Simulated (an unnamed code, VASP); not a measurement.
# HfTeS: VASP beside the unnamed code

Aim: how closely do two programs agree when they are given the same cell, functional and k mesh? The cell is taken from a series of runs on this material, whose earlier steps may have relaxed, scaled, displaced or heated it; both programs get it as it stands.

Main program and level: unnamed code; plane waves, with VASP 6.6.1 beside it; PBEsol.

**1. Starting point**

The cell holds 3 atoms: 1 Hf, 1 S and 1 Te. Its edges and angles: a = 3.921 Å, b = 3.782 Å, c = 30.000 Å, α = 90.0°, β = 90.0°, γ = 121.2°. Vacuum lies along c.

As a file:

```cif
data_structure
_symmetry_space_group_name_H-M 'P 1'
_symmetry_Int_Tables_number 1
_cell_length_a 3.9211
_cell_length_b 3.7819
_cell_length_c 30.0000
_cell_angle_alpha 90.000
_cell_angle_beta 90.000
_cell_angle_gamma 121.225
_cell_volume 380.44
loop_
_atom_site_label
_atom_site_type_symbol
_atom_site_fract_x
_atom_site_fract_y
_atom_site_fract_z
_atom_site_occupancy
Hf1 Hf 0.99896 0.99792 0.33906 1
S2 S 0.33793 0.67586 0.38064 1
Te3 Te 0.66311 0.32622 0.27696 1
```

**2. The unnamed code: zone-centre phonons, PBEsol**

The unnamed code runs on its PAW soft_1 files.

Second derivatives magnify differences that forces hide, and they need a tight electronic threshold.

input.yaml

```yaml
crystal:
  lattice:
    - [3.9211174858, 0.0, 0.0]
    - [-1.9605587429, 3.2340831941, 0.0]
    - [0.0, 0.0, 30.0]
  atoms:
    - { symbol: Hf, position: [-0.00103793, -0.00207586, 0.3390637038] }
    - { symbol: S, position: [0.3379294936, 0.6758589872, 0.380643559] }
    - { symbol: Te, position: [0.6631084364, 0.3262168728, 0.2769594037] }
  periodic: [true, true, false]
kpoints:
  mp_grid: { grid: [15, 15, 1] }
hamiltonian:
  xc: pbesol
  pseudopotentials: { kind: paw, paw: { folder: soft_1 }, xc_functional: pbe }
scf:
  occupations: { method: methfessel_paxton, width: 0.2 }
output:
  eigenvalues: true
phonons:
  method: dfpt
```

Run with:

```console
> dft run input.yaml --threads 8 --pin off --max-ram 16384MiB --backend cpu --events-out ev --progress --plain --runs-dir out
```

Numbers of over 12 decimals in the logs are rounded to 6 here.

The program printed:

```text
zone centre: on kpoints.mp_grid the ground state, and the responses unless they are solved on pairs of k-points, stand on 64 of the mesh's 225 k-points, reduced under 2 symmetry operations, with k and −k counted as one. Each operation leaves every solved displacement unchanged or reverses it
Engine: dft, aarch64-unknown-linux-gnu
Pseudopotentials: kind: paw
Pseudopotential: Hf, paw, valence charge 26, recommended cutoff 420 eV (normal), soft_1/Hf.paw
Pseudopotential: S, paw, valence charge 6, recommended cutoff 420 eV (normal), soft_1/S.paw
Pseudopotential: Te, paw, valence charge 16, recommended cutoff 420 eV (normal), soft_1/Te.paw
Functional definition: PBEsol
  exchange = pbesol_x
  correlation = pbesol_c
Crystal: 3 atoms, lattice volume = 380.437 Å³
Basis set: ecut = 420 eV, 7477 PW (Γ), exchange–correlation on 54×54×432 points (8 copies of the dense FFT grid, shifted against one another)
Bands: 29, of which v1, the nominal top of the filled ones, is band 24 counted from 1 (23 counted from 0)
Symmetry: 2 space group operations
k-points: 64 of 225 (time reversal used)
Non-local potential: Hf, projectors of the file, l = 0: 3, l = 1: 2, l = 2: 2, l = 3: 3
Non-local potential: S, projectors of the file, l = 0: 2, l = 1: 2, l = 2: 1
Non-local potential: Te, projectors of the file, l = 0: 2, l = 1: 2, l = 2: 2, l = 3: 1
PAW form: soft (Blöchl's): semilocal exchange-correlation on the pseudo side does not see the compensation charge
PAW frozen core: Hf, regenerated for the run's functional, and the local potential with it (the file was generated under x = pbe(κ = 0.804, μ = 0.219515), c = pbe(β = 0.066725))
PAW frozen core: S, regenerated for the run's functional, and the local potential with it (the file was generated under x = pbe(κ = 0.804, μ = 0.219515), c = pbe(β = 0.066725))
PAW frozen core: Te, regenerated for the run's functional, and the local potential with it (the file was generated under x = pbe(κ = 0.804, μ = 0.219515), c = pbe(β = 0.066725))
PAW one-centre angular grid: Hf, 590 points (default); XC on 64 Gauss nodes
PAW one-centre angular grid: S, 110 points (default); XC on 64 Gauss nodes
PAW one-centre angular grid: Te, 590 points (default); XC on 64 Gauss nodes
Initial density: superposition of atomic densities (neutral atoms: chi_scale 0, normalization atom)
Initial wavefunctions: pseudopotential atomic-orbital guess
Functional: x = pbesol(κ = 0.804, μ = 0.123457), c = pbesol(β = 0.046)
SCF iter   1: F=—  HF=-23389.326692 eV  |F-HF|=—  |Δ(HF+E_count)|=         —  Δρ=1.80e-2  dr2=1.96e0  ethr=3.10e-3  ⟨swp⟩=12.9  Hψ=12446  notcnv=0
preconditioner: auto → LDOS  [insulator: Δε(μ)=0.295 eV  Ē_g=11.304 eV  σ=0.200 eV  W_gap=0.88  n_scr=38 (ndim 8)  ℏωp=10.4 eV  f_vac=0.764  D(μ)=0.15/eV (n_scr^D=2)  ε∞_Penn≈1.9  β→1.0]
SCF iter   2: F=—  HF=-23389.934349 eV  |F-HF|=—  |Δ(HF+E_count)|=   6.08e-1  S|Δr|=    0.00e0  Δρ=2.46e-2  dr2=4.92e0  ethr=3.10e-3  ⟨swp⟩=4.1  Hψ=5346  notcnv=0  defer=6  recentre
SCF iter   3: F=—  HF=-23388.819414 eV  |F-HF|=—  |Δ(HF+E_count)|=    1.11e0  S|Δr|=    0.00e0  Δρ=6.12e-3  dr2=4.76e-1  ethr=3.10e-3  ⟨swp⟩=4.5  Hψ=5210  notcnv=0  defer=6
SCF iter   4: F=—  HF=-23388.768038 eV  |F-HF|=—  |Δ(HF+E_count)|=   5.14e-2  S|Δr|=    0.00e0  Δρ=2.33e-3  dr2=1.15e-1  ethr=9.91e-4  ⟨swp⟩=3.2  Hψ=4126  notcnv=0  defer=6
SCF iter   5: F=—  HF=-23388.754938 eV  |F-HF|=—  |Δ(HF+E_count)|=   1.31e-2  S|Δr|=    0.00e0  Δρ=8.55e-4  dr2=2.63e-3  ethr=2.39e-4  ⟨swp⟩=2.8  Hψ=2679  notcnv=0  defer=5
SCF iter   6: F=—  HF=-23388.754214 eV  |F-HF|=—  |Δ(HF+E_count)|=   7.24e-4  S|Δr|=    0.00e0  Δρ=2.48e-4  dr2=1.31e-4  ethr=5.48e-6  ⟨swp⟩=3.3  Hψ=4151  notcnv=0  defer=5
SCF iter   7: F=—  HF=-23388.754261 eV  |F-HF|=—  |Δ(HF+E_count)|=   4.65e-5  S|Δr|=    0.00e0  Δρ=7.06e-5  dr2=1.61e-5  ethr=2.72e-7  ⟨swp⟩=3.3  Hψ=4298  notcnv=0  defer=5
SCF iter   8: F=—  HF=-23388.754277 eV  |F-HF|=—  |Δ(HF+E_count)|=   1.62e-5  S|Δr|=    0.00e0  Δρ=2.10e-5  dr2=1.63e-6  ethr=3.36e-8  ⟨swp⟩=2.6  Hψ=3634  notcnv=0  defer=5
SCF iter   9: F=—  HF=-23388.754357 eV  |F-HF|=—  |Δ(HF+E_count)|=   7.97e-5  S|Δr|=    0.00e0  Δρ=7.58e-6  dr2=1.41e-7  ethr=3.40e-9  ⟨swp⟩=3.3  Hψ=4372  notcnv=0  defer=5
SCF iter  10: F=—  HF=-23388.754357 eV  |F-HF|=—  |Δ(HF+E_count)|=   6.73e-7  S|Δr|=    0.00e0  Δρ=2.57e-6  dr2=2.56e-8  ethr=2.95e-10  ⟨swp⟩=3.0  Hψ=4308  notcnv=0  defer=5
SCF iter  11: F=—  HF=-23388.754357 eV  |F-HF|=—  |Δ(HF+E_count)|=   5.50e-8  S|Δr|=    0.00e0  Δρ=8.54e-7  dr2=1.80e-9  ethr=5.34e-11  ⟨swp⟩=2.8  Hψ=3837  notcnv=0  defer=5
SCF iter  12: F=—  HF=-23388.754357 eV  |F-HF|=—  |Δ(HF+E_count)|=   2.49e-8  S|Δr|=    0.00e0  Δρ=2.58e-7  dr2=4.76e-10  ethr=3.76e-12  ⟨swp⟩=3.3  Hψ=4220  notcnv=0  defer=5
SCF iter  13: F=—  HF=-23388.754357 eV  |F-HF|=—  |Δ(HF+E_count)|=   3.61e-9  S|Δr|=    0.00e0  Δρ=8.76e-8  dr2=1.21e-10  ethr=1.00e-12  ⟨swp⟩=3.3  Hψ=3546  notcnv=0  defer=5
SCF iter  14: F=-23388.754357 eV  HF=-23388.754357 eV  |F-HF|=2.47e-10  |Δ(HF+E_count)|=  5.89e-10  S|Δr|=    0.00e0  Δρ=3.08e-8  dr2=2.19e-12  ethr=1.00e-12  ⟨swp⟩=13.5  Hψ=15190  notcnv=0
SCF 1 converged in 14 iterations: F = -23388.754357 eV  dr2 = 2.19e-12
  greatest PAW one-centre occupation: 0.998 electrons in one spin orbital (limit 2), on the Hf atom at site 0 (counted from 0), in its partial waves of l = 3
DFPT response loops at Γ: preconditioner auto → none (partly filled bands, converged f_vac=0.772); β = 0.50; Broyden in place of MSR1
SCF converged after 14 iterations
Stability not checked: this state was not tested for a lower state beside it, because cold or Methfessel-Paxton smearing, or corrected tetrahedra, fill the levels in a way that the test cannot read (fill_not_monotonic; see scf.lower_state_search)
Free energy (F): -23388.754357 eV
Harris-Foulkes:  -23388.754357 eV  (|F-HF|=2.47e-10)
Internal energy: -23388.756999 eV  (E = F + TS)
E sigma→0 (E₀):  -23388.755018 eV
Entropy (-TS):   0.002641 eV (0.880 meV/atom)
Fermi energy:    -4.711060 eV
--- Per-component energies (eV) ---
  E_band       = -1178.067724
  E_kinetic    = 683.439095
  E_local      = -110189.926118  (includes V_loc(G=0)·N_el)
  E_nonlocal   = 170.544930
  E_hartree    = 54532.031292
  E_xc         = -472.715699
  E_vxc        = -437.256354  (∫ρ·V_xc dr)
  E_paw        = -12763.011632  (= ΣΔE_a)
  E_vpaw       = -468.931963  (= ΣTr[D̂ρ^β])
  E_aug_tail   = 0.000178  (compensation charges beyond the density's cutoff)
  E_ewald      = 44649.193138
  E_core_change = 1.687817  (= ΣΔE_core)
  E_smearing   = 0.002641  (= −TS)
  E_closure    = -0.000000  (closes the sum)
  Σ components = -23388.754357   (vs F -23388.754357, Δ=0.00e0)
--- Band table (eV; the first three rows and the last of 64) ---
  k-point 0: bands = [... 20 lower, -8.5019, -6.7412, -4.8272, -4.5232, -4.2479, -3.9031, -3.2488, -1.4927, ... 1 higher]
  k-point 1: bands = [... 20 lower, -8.6228, -6.6349, -5.1118, -5.0290, -3.9494, -3.8693, -3.0713, -1.3539, ... 1 higher]
  k-point 2: bands = [... 20 lower, -8.6920, -6.4777, -5.8739, -5.5181, -3.9650, -3.5129, -2.8493, -1.3156, ... 1 higher]
  k-point 63: bands = [... 20 lower, -8.5844, -8.0348, -7.1119, -6.6960, -3.8505, -2.9027, -2.6529, -1.0727, ... 1 higher]
--- Phonons (Γ-DFPT): 9 representative perturbations + reference, on 64 of 225 k-points (Σ response iterations 43) ---
  k mesh reduced under 2 symmetry operations, with k and −k counted as one. Each operation leaves every solved displacement unchanged or reverses it
  ASR residual: 9.837e-5 → 0.000e0 eV/Å²; symmetrization residual: 2.175e-5 eV/Å²
  ASR residual per site (eV/Å²): 4.60e-5 2.22e-5 9.84e-5
  Γ frequencies (cm⁻¹): 0.00 0.00 0.00 86.95 90.18 175.87 220.81 223.92 276.31
  non-analytic LO–TO correction: not included (Born effective charges unavailable; polar crystals: no LO–TO splitting at Γ)
```

Run time: 2.4 min. Hardware: 8 threads of Arm Neoverse V1, shared host; peak memory 2.7 GiB.

In the SCF lines HF is the Harris–Foulkes energy and dr2 the Hartree energy of the density residual, in eV; the loop may stop once dr2 is under the threshold and the program's other checks hold. Hψ counts applications of the Hamiltonian.

(Continued in part 2 of 2.)

[Lines on the potential files, build, host, timing and source positions are cut from VASP's logs without a mark.]

[Logs are printed without paths, hosts, clocks, repeated set-up lines and the standing remarks that a program may print on its own settings, such as how far it seeks lower states.]

[Hosts, paths, dates, database ids (printed as entryN), source tags and the programs' standing remarks are cut or masked in the printed files.]

[VASP runs that did not converge can be left out without a line of their own.]
